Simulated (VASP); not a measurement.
## How number of MPI ranks and precision settings change a VASP run on GeSb4Te7

A convergence test on GeSb4Te7: the number of MPI ranks and precision settings. The series runs use PBE. The number of MPI ranks tried: 1 ranks; 2 ranks; 4 ranks; 8 ranks. The precision settings tried: PREC = Low; PREC = Medium; PREC = Normal; PREC = Single; PREC = Accurate; LREAL = Auto; ADDGRID = .TRUE.; LASPH = .TRUE.. The start is a computed cell from the Materials Project.

Method: PBE; plane waves and PAW (Ge_d, Sb, Te), in VASP 6.6.1.

**1. Set-up**

The structure is trigonal, space group P-3m1 (No. 164). The conventional cell has a = 4.289 Å, b = 4.289 Å, c = 24.638 Å, α = 90.00°, β = 90.00°, γ = 120.00°. Ge has 6 Te at 3.00 Å nearest. Nearest to Sb lie 6 Te at 3.01 to 3.18 Å. Nearest to Sb lie 6 Te at 3.00 to 3.19 Å. Nearest to Te lie 3 Sb at 3.01 Å. Te has 3 Sb at 3.00 Å nearest. Nearest to Te lie 3 Ge at 3.00 Å and 3 Sb at 3.19 Å. Farther neighbours and most contacts between anions are not listed.

As a file:

```cif
data_structure
_symmetry_space_group_name_H-M 'P-3m1'
_symmetry_Int_Tables_number 164
_cell_length_a 4.2893
_cell_length_b 4.2893
_cell_length_c 24.6378
_cell_angle_alpha 90.000
_cell_angle_beta 90.000
_cell_angle_gamma 120.000
_cell_volume 392.56
loop_
_atom_site_label
_atom_site_type_symbol
_atom_site_symmetry_multiplicity
_atom_site_Wyckoff_symbol
_atom_site_fract_x
_atom_site_fract_y
_atom_site_fract_z
_atom_site_occupancy
Ge1 Ge 1 b 0.00000 0.00000 0.50000 1
Sb1 Sb 2 d 0.66667 0.33333 0.91890 1
Sb2 Sb 2 d 0.33333 0.66667 0.34975 1
Te1 Te 2 d 0.33333 0.66667 0.84973 1
Te2 Te 2 c 0.00000 0.00000 0.71898 1
Te3 Te 2 d 0.66667 0.33333 0.43139 1
Te4 Te 1 a 0.00000 0.00000 0.00000 1
```

**2. Number of MPI ranks: 1 ranks**

The same run on more MPI ranks shows how well it scales. PBE, the usual starting point, adds the gradient of the density.

INCAR

```
SYSTEM = GeSb4Te7
PREC = Accurate
ENCUT = 410
EDIFF = 1E-06
NELM = 100
ISMEAR = -1
SIGMA = 0.05
LREAL = .FALSE.
ALGO = Normal
GGA = PE
NBANDS = 50
LORBIT = 11
LWAVE = .FALSE.
LCHARG = .FALSE.
ISIF = 2
```

POSCAR

```
GeSb4Te7
1.0
    4.2893002584      0.0000000000      0.0000000000
   -2.1446501292      3.7146429882      0.0000000000
    0.0000000000      0.0000000000     24.6377784500
Ge Sb Te
1 4 7
Direct
    0.0000000000      0.0000000000      0.5000000000
    0.6666666700      0.3333333300      0.9188986200
    0.3333333300      0.6666666700      0.3497515000
    0.3333333300      0.6666666700      0.0811013800
    0.6666666700      0.3333333300      0.6502485000
    0.3333333300      0.6666666700      0.8497318700
    0.6666666700      0.3333333300      0.1502681300
    0.0000000000      0.0000000000      0.7189782900
    0.6666666700      0.3333333300      0.4313943000
    0.3333333300      0.6666666700      0.5686057000
    0.0000000000      0.0000000000      0.0000000000
    0.0000000000      0.0000000000      0.2810217100
```

KPOINTS

```
Automatic mesh
0
Gamma
6 6 1
0 0 0
```

The projector-augmented-wave data sets are Ge_d, Sb and Te (PBE family, release 64).

Started as:

```bash
> mpirun -np 1 vasp_std
```

Log:

```text
[banner, memory and clock lines left out]
running    1 mpi-ranks, on    1 nodes
 distrk:  each k-point on    1 cores,    1 groups
 distr:  one band on    1 cores,    1 groups

 POSCAR found type information on POSCAR GeSbTe
 POSCAR found :  3 types and      12 ions
 LDA part: xc-table for (Slater+PW92), standard interpolation
 POSCAR, INCAR and KPOINTS ok, starting setup
 FFT: planning ... GRIDC
 FFT: planning ... GRID_SOFT
 FFT: planning ... GRID
 WAVECAR not read
 entering main loop
       N       E                     dE             d eps       ncg     rms          rms(c)
DAV:   1     0.487210737734E+03    0.48721E+03   -0.23895E+04   726   0.129E+03
DAV:   2     0.308692337909E+02   -0.45634E+03   -0.43285E+03   772   0.262E+02
DAV:   3    -0.400576013493E+02   -0.70927E+02   -0.67315E+02   828   0.110E+02
DAV:   4    -0.447158728374E+02   -0.46583E+01   -0.45430E+01   848   0.303E+01
DAV:   5    -0.448882210126E+02   -0.17235E+00   -0.17168E+00  1036   0.587E+00    0.125E+01
DAV:   6    -0.445420747453E+02    0.34615E+00   -0.64655E-01   968   0.322E+00    0.851E+00
DAV:   7    -0.446510337034E+02   -0.10896E+00   -0.89459E-01   864   0.405E+00    0.198E+00
DAV:   8    -0.445746502165E+02    0.76383E-01   -0.45976E-01   936   0.346E+00    0.119E+00
DAV:   9    -0.445593335129E+02    0.15317E-01   -0.68733E-02   866   0.127E+00    0.801E-01
DAV:  10    -0.445601576032E+02   -0.82409E-03   -0.29889E-02   864   0.522E-01    0.414E-01
DAV:  11    -0.445603384908E+02   -0.18089E-03   -0.18568E-03   944   0.225E-01    0.141E-01
DAV:  12    -0.445604443702E+02   -0.10588E-03   -0.12103E-03   920   0.149E-01    0.663E-02
DAV:  13    -0.445604459039E+02   -0.15337E-05   -0.17884E-04   856   0.526E-02    0.365E-02
DAV:  14    -0.445604462516E+02   -0.34769E-06   -0.25861E-05   984   0.265E-02    0.183E-02
DAV:  15    -0.445604482745E+02   -0.20228E-05   -0.23077E-05   880   0.190E-02    0.722E-03
DAV:  16    -0.445604484939E+02   -0.21940E-06   -0.11797E-06   488   0.455E-03
   1 F= -.44560448E+02 E0= -.44560313E+02  d E =-.271453E-03
```

Wall time 71 s (1 MPI rank of Intel Xeon 6975P-C (Granite Rapids), shared host); peak memory 0.37 GiB.

Lines that name or quote the potential files are left out of all logs, and their timing lines are given in words.

From OUTCAR (step 2):

```text
ion  position               nearest neighbor table
   1  0.000  0.000  0.500-   9 3.00  10 3.00  10 3.00   9 3.00   9 3.00  10 3.00
   2  0.667  0.333  0.919-   6 3.01   6 3.01   6 3.01  11 3.18  11 3.18  11 3.18
   3  0.333  0.667  0.350-  12 3.00  12 3.00  12 3.00   9 3.19   9 3.19   9 3.19
   4  0.333  0.667  0.081-   7 3.01   7 3.01   7 3.01  11 3.18  11 3.18  11 3.18
   5  0.667  0.333  0.650-   8 3.00   8 3.00   8 3.00  10 3.19  10 3.19  10 3.19
   6  0.333  0.667  0.850-   2 3.01   2 3.01   2 3.01
   7  0.667  0.333  0.150-   4 3.01   4 3.01   4 3.01
   8  0.000  0.000  0.719-   5 3.00   5 3.00   5 3.00
   9  0.667  0.333  0.431-   1 3.00   1 3.00   1 3.00   3 3.19   3 3.19   3 3.19
  10  0.333  0.667  0.569-   1 3.00   1 3.00   1 3.00   5 3.19   5 3.19   5 3.19
  11  0.000  0.000  0.000-   2 3.18   4 3.18   4 3.18   2 3.18   2 3.18   4 3.18
  12  0.000  0.000  0.281-   3 3.00   3 3.00   3 3.00

  LATTYP: Found a hexagonal cell.
 ALAT       =     4.2893002584
 C/A-ratio  =     5.7440088046

 Subroutine GETGRP returns: Found 12 space group operations
 (whereof 12 operations were pure point group operations)

The static configuration has the point symmetry D_3d.

 Found      7 irreducible k-points:

   k-points           NKPTS =      7   k-points in BZ     NKDIM =      7   number of bands    NBANDS=     50

   dimension x,y,z NGX =    28 NGY =   28 NGZ =  168
   dimension x,y,z NGXF=    56 NGYF=   56 NGZF=  336

   ENCUT  =  410.0 eV  30.13 Ry    5.49 a.u.   7.08  7.08 40.68*2*pi/ulx,y,z

   NELECT =      76.0000    total number of electrons

 k-points in reciprocal lattice and weights: Automatic mesh
   0.00000000  0.00000000  0.00000000       0.028
   0.16666667  0.00000000  0.00000000       0.167
   0.33333333  0.00000000  0.00000000       0.167
   0.50000000  0.00000000  0.00000000       0.083
   0.16666667  0.16666667  0.00000000       0.167
   0.33333333  0.16666667  0.00000000       0.333
   0.33333333  0.33333333  0.00000000       0.056

 average (electrostatic) potential at core
       1 -73.6304       2 -87.5777       3 -87.5928       4 -87.5777       5 -87.5928
       6 -88.6806       7 -88.6806       8 -88.7181       9 -88.5429      10 -88.5429
      11 -88.5002      12 -88.7181

 E-fermi :   6.0511

 k-point     1 :       0.0000    0.0000    0.0000
  band No.  band energies     occupation
    ...
     34       4.7782      2.00000
     35       4.8096      2.00000
     36       4.8096      2.00000
     37       5.5773      1.99985
     38       5.7419      1.99588
     39       6.3241      0.00846
     40       6.3783      0.00287
     41       6.4806      0.00037
     42       6.4806      0.00037
     43       6.5889      0.00004
    ...

 k-point     2 :       0.1667    0.0000    0.0000
  band No.  band energies     occupation
    ...
     34       4.9402      2.00000
     35       4.9410      2.00000
     36       5.2777      2.00000
     37       5.3960      2.00000
     38       5.6880      1.99860
     39       6.5574      0.00008
     40       6.8104      0.00000
     41       6.9086      0.00000
     42       6.9542      0.00000
     43       7.0854      0.00000
    ...

 k-point     3 :       0.3333    0.0000    0.0000
  band No.  band energies     occupation
    ...
     34       4.5799      2.00000
     35       4.6517      2.00000
     36       4.7504      2.00000
     37       4.9890      2.00000
     38       5.4537      1.99999
     39       6.6164      0.00002
     40       6.9111      0.00000
     41       6.9966      0.00000
     42       7.0853      0.00000
     43       7.3018      0.00000
    ...

  Total        1.7575180      1.7575180      1.5024795     -0.0000000      0.0000000      0.0000000
  in kB        7.1730736      7.1730736      6.1321681     -0.0000000      0.0000000      0.0000000
  external PRESSURE =       6.8261051 kB  Pullay stress =       0.0000000 kB

  energy-cutoff  :      410.00
  volume of cell :      392.56
      direct lattice vectors                 reciprocal lattice vectors
     4.289300258  0.000000000  0.000000000     0.233138260  0.134602437  0.000000000
    -2.144650129  3.714642988  0.000000000     0.000000000  0.269204875  0.000000000
     0.000000000  0.000000000 24.637778450     0.000000000  0.000000000  0.040588075

 POSITION                                       TOTAL-FORCE (eV/Angst)
 -----------------------------------------------------------------------------------
      0.00000      0.00000     12.31889        -0.000000      0.000000      0.000000
      2.14465      1.23821     22.63962         0.000000      0.000000      0.114953
     -0.00000      2.47643      8.61710        -0.000000      0.000000      0.067741
     -0.00000      2.47643      1.99816        -0.000000      0.000000     -0.114953
      2.14465      1.23821     16.02068         0.000000      0.000000     -0.067741
     -0.00000      2.47643     20.93551         0.000000     -0.000000     -0.138738
      2.14465      1.23821      3.70227         0.000000      0.000000      0.138738
      0.00000      0.00000     17.71403        -0.000000      0.000000      0.140150
      2.14465      1.23821     10.62860         0.000000     -0.000000      0.009323
     -0.00000      2.47643     14.00918         0.000000      0.000000     -0.009323
      0.00000      0.00000      0.00000        -0.000000      0.000000      0.000000
      0.00000      0.00000      6.92375         0.000000     -0.000000     -0.140150
 -----------------------------------------------------------------------------------
    total drift:                                0.000000     -0.000000      0.000000

  FREE ENERGIE OF THE ION-ELECTRON SYSTEM (eV)
  ---------------------------------------------------
  free  energy   TOTEN  =       -44.5604484939 eV

  energy  without entropy=      -44.5601770412  energy(sigma->0) =      -44.56031277

 total charge
# of ion       s       p       d       tot
------------------------------------------
    1        1.331   0.753  10.012  12.095
    2        1.295   0.958   0.050   2.303
    3        1.294   0.960   0.050   2.304
    4        1.295   0.958   0.050   2.303
    5        1.294   0.960   0.050   2.304
    6        1.404   1.905   0.024   3.334
    7        1.404   1.905   0.024   3.334
    8        1.404   1.904   0.025   3.333
    9        1.387   1.940   0.032   3.358
   10        1.387   1.940   0.032   3.358
   11        1.390   1.943   0.030   3.362
   12        1.404   1.904   0.025   3.333
--------------------------------------------------
tot         16.288  18.031  10.404  44.723

[... 3 further parts left out ...]
```

The gap is read on the k-mesh alone, so it is an upper bound where the band edges lie off the mesh. Spin-orbit coupling is off here; with elements this heavy it splits and shifts levels by tenths of an eV or more.

This step gave:

| Property | Result |
| --- | --- |
| SCF cycles | 16 |
| electrons | 76 |
| bands | 50 |
| irreducible k-points | 7 |
| symmetry operations | 12 |
| free energy (TOTEN) | -44.56 eV |
| energy at zero smearing | -44.56 eV |
| Fermi energy | 6.051 eV |
| pressure | 0.6826 GPa |
| metallic | no |
| valence top at k | 0, 0, 0 |
| conduction bottom at k | 0, 0, 0 |
| least direct gap at k | 0, 0, 0 |
| gap on the k-mesh | 0.5822 eV |
| least direct gap on the k-mesh | 0.5822 eV |

The series starts at -3.7134 eV an atom and 0.68 GPa, after 16 cycles in 71 s.

**3. Number of MPI ranks: 2 ranks**

Changes to INCAR since step 2:

```diff
@@ -14,2 +14,3 @@
 LCHARG = .FALSE.
+KPAR = 2
 ISIF = 2
```

POSCAR is that of step 2.

KPOINTS is that of step 2.

Started as:

```bash
> mpirun -np 2 vasp_std
```

Log:

```text
[banner, memory and clock lines left out]
running    2 mpi-ranks, on    1 nodes
[...]
LDA part: xc-table for (Slater+PW92), standard interpolation
 POSCAR, INCAR and KPOINTS ok, starting setup
[...]
entering main loop
       N       E                     dE             d eps       ncg     rms          rms(c)
[... 6 cycles as in an earlier step ...]
DAV:   7    -0.446510337036E+02   -0.10896E+00   -0.89459E-01   864   0.405E+00    0.198E+00
DAV:   8    -0.445746502168E+02    0.76383E-01   -0.45976E-01   936   0.346E+00    0.119E+00
DAV:   9    -0.445593335130E+02    0.15317E-01   -0.68733E-02   866   0.127E+00    0.801E-01
DAV:  10    -0.445601576035E+02   -0.82409E-03   -0.29889E-02   864   0.522E-01    0.414E-01
[... 2 cycles as in an earlier step ...]
DAV:  13    -0.445604459043E+02   -0.15340E-05   -0.17884E-04   856   0.526E-02    0.365E-02
DAV:  14    -0.445604462516E+02   -0.34735E-06   -0.25861E-05   984   0.265E-02    0.183E-02
DAV:  15    -0.445604482747E+02   -0.20231E-05   -0.23077E-05   880   0.190E-02    0.722E-03
DAV:  16    -0.445604484936E+02   -0.21893E-06   -0.11797E-06   488   0.455E-03
   1 F= -.44560448E+02 E0= -.44560313E+02  d E =-.271453E-03
```

Run time: 47 s. Hardware: 2 MPI ranks; peak memory 0.72 GiB; 93 s of CPU time.

From OUTCAR (step 3):

```text
  Total        1.7575180      1.7575180      1.5024794     -0.0000000      0.0000000      0.0000000
  in kB        7.1730737      7.1730737      6.1321680     -0.0000000      0.0000000      0.0000000
  external PRESSURE =       6.8261051 kB  Pullay stress =       0.0000000 kB

 POSITION                                       TOTAL-FORCE (eV/Angst)
 -----------------------------------------------------------------------------------
      0.00000      0.00000     12.31889        -0.000000      0.000000      0.000000
      2.14465      1.23821     22.63962        -0.000000      0.000000      0.114953
     -0.00000      2.47643      8.61710        -0.000000     -0.000000      0.067741
     -0.00000      2.47643      1.99816         0.000000     -0.000000     -0.114953
      2.14465      1.23821     16.02068         0.000000      0.000000     -0.067741
     -0.00000      2.47643     20.93551        -0.000000      0.000000     -0.138738
      2.14465      1.23821      3.70227         0.000000     -0.000000      0.138738
      0.00000      0.00000     17.71403        -0.000000      0.000000      0.140150
      2.14465      1.23821     10.62860        -0.000000      0.000000      0.009323
     -0.00000      2.47643     14.00918         0.000000      0.000000     -0.009323
      0.00000      0.00000      0.00000        -0.000000      0.000000      0.000000
      0.00000      0.00000      6.92375        -0.000000     -0.000000     -0.140150
 -----------------------------------------------------------------------------------
    total drift:                                0.000000     -0.000000      0.000000

  FREE ENERGIE OF THE ION-ELECTRON SYSTEM (eV)
  ---------------------------------------------------
  free  energy   TOTEN  =       -44.5604484936 eV

  energy  without entropy=      -44.5601770410  energy(sigma->0) =      -44.56031277

[... 2 parts as in an earlier step ...]

[... 1 further part left out ...]
[key lines of the parts left out:]
E-fermi :   6.0511
```

Against the first of the series the energy stays within 0.01 meV an atom and the pressure within 0.01 GPa, after 16 cycles in 47 s.

**4. Number of MPI ranks: 4 ranks**

Changes to INCAR since step 3:

```diff
@@ -14,3 +14,3 @@
 LCHARG = .FALSE.
-KPAR = 2
+KPAR = 4
 ISIF = 2
```

POSCAR is that of step 3.

KPOINTS is that of step 3.

Started as:

```bash
> mpirun -np 4 vasp_std
```

Log:

```text
[banner, memory and clock lines left out]
running    4 mpi-ranks, on    1 nodes
[...]
LDA part: xc-table for (Slater+PW92), standard interpolation
 POSCAR, INCAR and KPOINTS ok, starting setup
[...]
entering main loop
       N       E                     dE             d eps       ncg     rms          rms(c)
[... 8 cycles as in an earlier step ...]
DAV:   9    -0.445593335128E+02    0.15317E-01   -0.68733E-02   866   0.127E+00    0.801E-01
DAV:  10    -0.445601576033E+02   -0.82409E-03   -0.29889E-02   864   0.522E-01    0.414E-01
DAV:  11    -0.445603384907E+02   -0.18089E-03   -0.18568E-03   944   0.225E-01    0.141E-01
DAV:  12    -0.445604443701E+02   -0.10588E-03   -0.12103E-03   920   0.149E-01    0.663E-02
DAV:  13    -0.445604459041E+02   -0.15340E-05   -0.17884E-04   856   0.526E-02    0.365E-02
DAV:  14    -0.445604462516E+02   -0.34751E-06   -0.25861E-05   984   0.265E-02    0.183E-02
DAV:  15    -0.445604482743E+02   -0.20227E-05   -0.23077E-05   880   0.190E-02    0.722E-03
DAV:  16    -0.445604484940E+02   -0.21972E-06   -0.11798E-06   488   0.455E-03
   1 F= -.44560448E+02 E0= -.44560313E+02  d E =-.271453E-03
```

Elapsed: 29 s, on 4 MPI ranks; peak memory 1.5 GiB; 1.9 min of CPU time.

OUTCAR, selected parts (step 4):

```text
  Total        1.7575180      1.7575180      1.5024795      0.0000000      0.0000000      0.0000000
  in kB        7.1730735      7.1730735      6.1321682      0.0000000      0.0000000      0.0000000
  external PRESSURE =       6.8261051 kB  Pullay stress =       0.0000000 kB

 POSITION                                       TOTAL-FORCE (eV/Angst)
 -----------------------------------------------------------------------------------
      0.00000      0.00000     12.31889         0.000000      0.000000     -0.000000
      2.14465      1.23821     22.63962         0.000000     -0.000000      0.114953
     -0.00000      2.47643      8.61710        -0.000000      0.000000      0.067741
     -0.00000      2.47643      1.99816        -0.000000      0.000000     -0.114953
      2.14465      1.23821     16.02068         0.000000     -0.000000     -0.067741
     -0.00000      2.47643     20.93551        -0.000000     -0.000000     -0.138738
      2.14465      1.23821      3.70227         0.000000      0.000000      0.138738
      0.00000      0.00000     17.71403         0.000000      0.000000      0.140150
      2.14465      1.23821     10.62860         0.000000     -0.000000      0.009323
     -0.00000      2.47643     14.00918         0.000000      0.000000     -0.009323
      0.00000      0.00000      0.00000         0.000000      0.000000     -0.000000
      0.00000      0.00000      6.92375         0.000000     -0.000000     -0.140150
 -----------------------------------------------------------------------------------
    total drift:                                0.000000     -0.000000      0.000000

  FREE ENERGIE OF THE ION-ELECTRON SYSTEM (eV)
  ---------------------------------------------------
  free  energy   TOTEN  =       -44.5604484940 eV

  energy  without entropy=      -44.5601770413  energy(sigma->0) =      -44.56031277

[... 2 parts as in an earlier step ...]

[... 1 further part left out ...]
[key lines of the parts left out:]
E-fermi :   6.0511
```

Against the first of the series the energy stays within 0.01 meV an atom and the pressure within 0.01 GPa, after 16 cycles in 29 s.

(Part 1 of 3 ends here.)

[Lines on the potential files, build, host, timing and source positions are cut from VASP's logs without a mark.]

[Logs are printed without paths, hosts, clocks, repeated set-up lines and the standing remarks that a program may print on its own settings, such as how far it seeks lower states.]

[Hosts, paths, dates, database ids (printed as entryN), source tags and the programs' standing remarks are cut or masked in the printed files.]

[A measured line is paired with the nearest computed mode of its activity, which favours agreement.]

[In band tables of VASP the shares of atoms and orbitals are scaled to a sum of 1 inside the atoms' spheres.]
